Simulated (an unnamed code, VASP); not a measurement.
# HfTe2: VASP beside the unnamed code, part 2 of 2

Wanted: the spread between two codes on one cell, functional and k mesh. The cell is taken from a series of runs on this material, whose earlier steps may have relaxed, scaled, displaced or heated it; both programs get it as it stands.

VASP 6.6.1 and the unnamed code.

So far: Set-up; VASP: zone-centre phonons, PBEsol.

## (3) the unnamed code: zone-centre phonons, PBEsol

Level of this step: the unnamed code beside VASP: Kohn-Sham DFT, plane waves, PBEsol (unnamed code).

The unnamed code runs on its PAW soft_1 files.

The same cell, functional, mesh and smearing now go to the unnamed code, which takes its cutoff from its data sets.

The input, input.yaml:

```yaml
crystal:
  lattice:
    - [4.0354957483, 0.0, 0.0]
    - [-2.0177478742, 3.3604248414, 0.0]
    - [0.0, 0.0, 30.424]
  atoms:
    - { symbol: Hf, position: [0.0, 0.0, 0.328687878] }
    - { symbol: Te, position: [0.3371195047, 0.6742390093, 0.3860276759] }
    - { symbol: Te, position: [0.6628804953, 0.3257609907, 0.2713480801] }
  periodic: [true, true, false]
kpoints:
  mp_grid: { grid: [12, 12, 1] }
hamiltonian:
  xc: pbesol
  pseudopotentials: { kind: paw, paw: { folder: soft_1 }, xc_functional: pbe }
scf:
  occupations: { method: methfessel_paxton, width: 0.2 }
output:
  eigenvalues: true
phonons:
  method: dfpt
```

On the command line:

```bash
> dft run input.yaml --threads 4 --pin off --max-ram 16384MiB --backend cpu --events-out ev --progress --plain --runs-dir out
```

Numbers of over 12 decimals in the logs are rounded to 6 here.

Output:

```text
Warning: crystal.symmetry: narrowed to the stabiliser of the run's FFT grids — unitary ops 4 → 2. A phonons.method: dfpt run fills in the rows of the dynamical matrix that it does not solve by its symmetry operations, which is exact only for operations that map its FFT grids onto themselves: filled in by any other, the frequencies could depend on the order in which like atoms are typed, or, by more than the grids' own error, on where the crystal sits among the grids' points. Excluded: 2 operations. The run can therefore solve more perturbations, solve them on more k-points, or both, and cost more. [rest of the remark cut]
Engine: dft, aarch64-unknown-linux-gnu
Pseudopotentials: kind: paw
Pseudopotential: Hf, paw, valence charge 26, recommended cutoff 420 eV (normal), soft_1/Hf.paw
Pseudopotential: Te, paw, valence charge 16, recommended cutoff 420 eV (normal), soft_1/Te.paw
Functional definition: PBEsol
  exchange = pbesol_x
  correlation = pbesol_c
Crystal: 3 atoms, lattice volume = 412.579 Å³
Basis set: ecut = 420 eV, 8141 PW (Γ), exchange–correlation on 54×54×432 points (8 copies of the dense FFT grid, shifted against one another)
Bands: 35, of which v1, the nominal top of the filled ones, is band 29 counted from 1 (28 counted from 0)
Symmetry: 4 space group operations
k-points: 43 of 144 (irreducible under 2 space group operations, time reversal used)
Non-local potential: Hf, projectors of the file, l = 0: 3, l = 1: 2, l = 2: 2, l = 3: 3
Non-local potential: Te, projectors of the file, l = 0: 2, l = 1: 2, l = 2: 2, l = 3: 1
PAW form: soft (Blöchl's): semilocal exchange-correlation on the pseudo side does not see the compensation charge
PAW frozen core: Hf, regenerated for the run's functional, and the local potential with it (the file was generated under x = pbe(κ = 0.804, μ = 0.219515), c = pbe(β = 0.066725))
PAW frozen core: Te, regenerated for the run's functional, and the local potential with it (the file was generated under x = pbe(κ = 0.804, μ = 0.219515), c = pbe(β = 0.066725))
PAW one-centre angular grid: Hf, 590 points (default); XC on 64 Gauss nodes
PAW one-centre angular grid: Te, 590 points (default); XC on 64 Gauss nodes
Initial density: superposition of atomic densities (neutral atoms: chi_scale 0, normalization atom)
Initial wavefunctions: pseudopotential atomic-orbital guess
Functional: x = pbesol(κ = 0.804, μ = 0.123457), c = pbesol(β = 0.046)
iter 1 solved again at ethr=1.90e-3 eV; its pass at ethr=3.10e-3 eV (dr2=1.10e0 eV) is discarded
SCF iter   1: F=—  HF=-29404.591526 eV  |F-HF|=—  |Δ(HF+E_count)|=         —  Δρ=1.36e-2  dr2=1.11e0  ethr=1.90e-3  ⟨swp⟩=1.4  Hψ=11020  notcnv=0
preconditioner: auto → LDOS  [metal: Δε(μ)=0.083 eV  Ē_g=11.126 eV  σ=0.200 eV  W_gap=0.34  n_scr=56 (ndim 8)  ℏωp=10.0 eV  f_vac=0.752  D(μ)=0.52/eV (n_scr^D=4)  β→1.0]
SCF iter   2: F=—  HF=-29404.566217 eV  |F-HF|=—  |Δ(HF+E_count)|=   2.53e-2  S|Δr|=    0.00e0  Δρ=9.69e-3  dr2=7.18e-1  ethr=1.90e-3  ⟨swp⟩=4.3  Hψ=4109  notcnv=0  defer=18
SCF iter   3: F=—  HF=-29404.312829 eV  |F-HF|=—  |Δ(HF+E_count)|=   2.53e-1  S|Δr|=    0.00e0  Δρ=2.71e-3  dr2=4.11e-2  ethr=1.24e-3  ⟨swp⟩=3.4  Hψ=3676  notcnv=0  defer=26
SCF iter   4: F=—  HF=-29404.290154 eV  |F-HF|=—  |Δ(HF+E_count)|=   2.27e-2  S|Δr|=    0.00e0  Δρ=7.88e-4  dr2=2.67e-3  ethr=7.08e-5  ⟨swp⟩=2.9  Hψ=3459  notcnv=0  defer=26
SCF iter   5: F=—  HF=-29404.289378 eV  |F-HF|=—  |Δ(HF+E_count)|=   7.76e-4  S|Δr|=    0.00e0  Δρ=2.28e-4  dr2=6.12e-4  ethr=4.60e-6  ⟨swp⟩=3.0  Hψ=3342  notcnv=0  defer=26
SCF iter   6: F=—  HF=-29404.289318 eV  |F-HF|=—  |Δ(HF+E_count)|=   6.04e-5  S|Δr|=    0.00e0  Δρ=7.24e-5  dr2=1.18e-5  ethr=1.05e-6  ⟨swp⟩=3.0  Hψ=2302  notcnv=0  defer=26
SCF iter   7: F=—  HF=-29404.289326 eV  |F-HF|=—  |Δ(HF+E_count)|=   7.98e-6  S|Δr|=    0.00e0  Δρ=2.71e-5  dr2=1.24e-6  ethr=2.03e-8  ⟨swp⟩=3.2  Hψ=3323  notcnv=0  defer=26
SCF iter   8: F=—  HF=-29404.289416 eV  |F-HF|=—  |Δ(HF+E_count)|=   9.01e-5  S|Δr|=    0.00e0  Δρ=4.40e-6  dr2=5.59e-8  ethr=2.14e-9  ⟨swp⟩=3.0  Hψ=2873  notcnv=0  defer=25
SCF iter   9: F=—  HF=-29404.289416 eV  |F-HF|=—  |Δ(HF+E_count)|=   1.49e-7  S|Δr|=    0.00e0  Δρ=2.07e-6  dr2=1.09e-8  ethr=9.63e-11  ⟨swp⟩=3.1  Hψ=3140  notcnv=0  defer=25
SCF iter  10: F=—  HF=-29404.289416 eV  |F-HF|=—  |Δ(HF+E_count)|=   1.07e-8  S|Δr|=    0.00e0  Δρ=6.10e-7  dr2=1.05e-9  ethr=1.87e-11  ⟨swp⟩=2.3  Hψ=2951  notcnv=0  defer=25
SCF iter  11: F=—  HF=-29404.289416 eV  |F-HF|=—  |Δ(HF+E_count)|=   3.30e-9  S|Δr|=    0.00e0  Δρ=6.47e-8  dr2=1.34e-11  ethr=1.81e-12  ⟨swp⟩=3.1  Hψ=3081  notcnv=0  defer=25
SCF iter  12: F=-29404.289416 eV  HF=-29404.289416 eV  |F-HF|=4.15e-10  |Δ(HF+E_count)|=  6.84e-10  S|Δr|=    0.00e0  Δρ=2.58e-8  dr2=1.81e-12  ethr=1.00e-12  ⟨swp⟩=21.1  Hψ=11905  notcnv=0
SCF 1 converged in 12 iterations: F = -29404.289416 eV  dr2 = 1.81e-12
  greatest PAW one-centre occupation: 0.998 electrons in one spin orbital (limit 2), on the Hf atom at site 0 (counted from 0), in its partial waves of l = 3
DFPT response loops at Γ: preconditioner auto → none (partly filled bands, converged f_vac=0.759); β = 0.50; Broyden in place of MSR1
SCF converged after 12 iterations
Stability not checked: this state was not tested for a lower state beside it, because cold or Methfessel-Paxton smearing, or corrected tetrahedra, fill the levels in a way that the test cannot read (fill_not_monotonic; see scf.lower_state_search)
Free energy (F): -29404.289416 eV
Harris-Foulkes:  -29404.289416 eV  (|F-HF|=4.15e-10)
Internal energy: -29404.286665 eV  (E = F + TS)
E sigma→0 (E₀):  -29404.288728 eV
Entropy (-TS):   -0.002751 eV (-0.917 meV/atom)
Fermi energy:    -4.807277 eV
--- Per-component energies (eV) ---
  E_band       = -1573.326970
  E_kinetic    = 750.866985
  E_local      = -145487.314151  (includes V_loc(G=0)·N_el)
  E_nonlocal   = 204.847726
  E_hartree    = 72136.172279
  E_xc         = -505.763404
  E_vxc        = -456.049604  (∫ρ·V_xc dr)
  E_paw        = -16765.753934  (= ΣΔE_a)
  E_vpaw       = -858.022843  (= ΣTr[D̂ρ^β])
  E_aug_tail   = 0.000273  (compensation charges beyond the density's cutoff)
  E_ewald      = 60260.656883
  E_core_change = 2.000679  (= ΣΔE_core)
  E_smearing   = -0.002751  (= −TS)
  E_closure    = -0.000000  (closes the sum)
  Σ components = -29404.289416   (vs F -29404.289416, Δ=0.00e0)
--- Band table (eV; the first three rows and the last of 43) ---
  k-point 0: bands = [... 25 lower, -6.8089, -6.1887, -4.5836, -4.3314, -4.0562, -3.8148, -3.7864, -0.9218 (-0.9222°), ... 2 higher]
  k-point 1: bands = [... 25 lower, -7.0323, -5.9338, -5.1333, -5.0050, -3.8609, -3.6405, -3.4166, -1.0658 (-1.0658°), ... 2 higher]
  k-point 2: bands = [... 25 lower, -6.9913, -6.3351, -5.7242, -5.5256, -4.0685, -3.1534, -3.0689, -1.5104 (-1.5104°), ... 2 higher]
  k-point 42: bands = [... 25 lower, -7.7404, -7.4090, -7.1895, -6.5323, -3.3708, -3.0391, -2.6212, -1.5231, ... 2 higher]
  ° read free of the cell's end (the report's vacuum.weakly_bound_levels)
--- Phonons (Γ-DFPT): 9 representative perturbations + reference, on 43 of 144 k-points (Σ response iterations 44) ---
  ASR residual: 3.470e-4 → 0.000e0 eV/Å²; symmetrization residual: 4.764e-5 eV/Å²
  The last average, over the group as it would stand without the narrowing to the FFT grids, took up to 9.366e-5 eV/Å² of the zone centre's force constants
  ASR residual per site (eV/Å²): 3.47e-4 2.18e-4 8.20e-5
  Γ frequencies (cm⁻¹): 0.00 0.00 0.00 92.84 98.79 101.11 101.71 138.25 176.74
  non-analytic LO–TO correction: not included (Born effective charges unavailable; polar crystals: no LO–TO splitting at Γ)
```

The job ended after 3.9 min (4 threads of Arm Neoverse V1, shared host; peak memory 2.2 GiB).

## (4) Comparison

Known differences besides the potentials themselves: the unnamed code cuts the interaction across the vacuum, VASP repeats the sheet without a dipole correction; the data sets hold 58 valence electrons in the unnamed code (on its PAW soft_1 files) and 22 in VASP; the cutoff is 420 eV in the unnamed code and 500 eV in VASP; the unnamed code makes its cores anew for this functional, VASP keeps those of its PBE data sets. Total energies have different zeros and are not compared.

Compared:

```tsv
quantity	unnamed code	VASP	difference
optical mode 1 (cm⁻¹)	92.8	92.4	+0.52 %
optical mode 2 (cm⁻¹)	98.8	98.2	+0.57 %
optical mode 3 (cm⁻¹)	101.1	101.1	+0.04 %
optical mode 4 (cm⁻¹)	101.7	101.6	+0.13 %
optical mode 5 (cm⁻¹)	138.2	138.3	-0.06 %
optical mode 6 (cm⁻¹)	176.7	176.4	+0.22 %
```

Modes are paired by rising frequency, not by their patterns, so a pair may set unlike modes beside each other; they are those without the splitting of longitudinal modes. Where the cell holds vacuum, a pressure given here is an average over it and none of the material.

## (5) Results

```
r.m.s. difference of the optical zone-centre modes, each program's sorted by frequency (zone-centre phonons, PBEsol) : 0.35 cm⁻¹
difference in optical mode 2 (zone-centre phonons, PBEsol)                                                           : +0.6 %
```

**Reading.** The r.m.s. difference of the optical zone-centre modes, each program's sorted by frequency is 0.35 cm⁻¹ (zone-centre phonons, PBEsol). The data sets hold unlike numbers of valence electrons (58 in the unnamed code and 22 in VASP), so part of the differences may come from the potentials. Among the rows given in per cent, the largest difference of the zone-centre phonons, PBEsol pair is in optical mode 2, +0.6 %. Such differences can come from data sets, numerical settings and the points named under the comparisons, not from the functional's error against experiment.

[Lines on the potential files, build, host, timing and source positions are cut from VASP's logs without a mark.]

[Logs are printed without paths, hosts, clocks, repeated set-up lines and the standing remarks that a program may print on its own settings, such as how far it seeks lower states.]

[Hosts, paths, dates, database ids (printed as entryN), source tags and the programs' standing remarks are cut or masked in the printed files.]

[VASP runs that did not converge can be left out without a line of their own.]
